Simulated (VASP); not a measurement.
Input:

```
AgInO2
1.0
    1.64356     0.94891     6.27208
   -1.64356     0.94891     6.27208
    0.00000    -1.89782     6.27208
In Ag O
1 1 2
Direct
  0.50000   0.50000   0.50000
  0.00000   0.00000   0.00000
  0.89056   0.89056   0.89056
  0.10944   0.10944   0.10944
```

Computed with PBEsol GGA, VASP's PBE PAW potentials (set 64) (plane waves; VASP). Numerical set-up: 520 eV cut-off, Gaussian smearing of 0.050 eV, potentials In_d Ag O.

Unless said otherwise, spin-orbit coupling is left out, though it shifts the bands of the heavy elements here.

**Question.** Give the energies of bands 8 to 20 at the high-symmetry points, in eV from the valence-band maximum.

**Answer.** 
```
band      Γ      T     H2      L     S0      F
----  -----  -----  -----  -----  -----  -----
8     -6.37  -5.05  -6.06  -5.99  -6.06  -6.34
9     -3.52  -4.79  -5.42  -5.98  -5.43  -5.09
10    -3.04  -3.56  -4.53  -4.72  -4.61  -4.31
11    -3.04  -3.30  -4.16  -4.03  -4.07  -3.43
12    -2.83  -3.30  -3.51  -3.44  -3.63  -3.43
13    -2.83  -2.83  -2.97  -2.14  -2.81  -3.20
14    -2.76  -2.83  -2.72  -2.04  -2.70  -3.19
15    -2.21  -1.53  -2.51  -1.99  -2.37  -2.52
16    -2.21  -1.53  -1.65  -1.80  -2.03  -1.99
17    -0.74  -1.18  -1.53  -1.48  -1.35  -0.62
18    -0.74  -1.18  -0.04  -0.36  -0.06   0.00
19     0.25   1.71   5.13   3.11   5.38   3.35
20     4.31   3.40   5.92   4.96   5.69   4.99
```

The gap is indirect, 0.25 eV, from the valence maximum at S2-F at 0.55 to the conduction minimum at Γ.

The structure comes from a computed database's InAgO2 entry (R-3m); how it stands against other phases isn't given here. It was relaxed first.
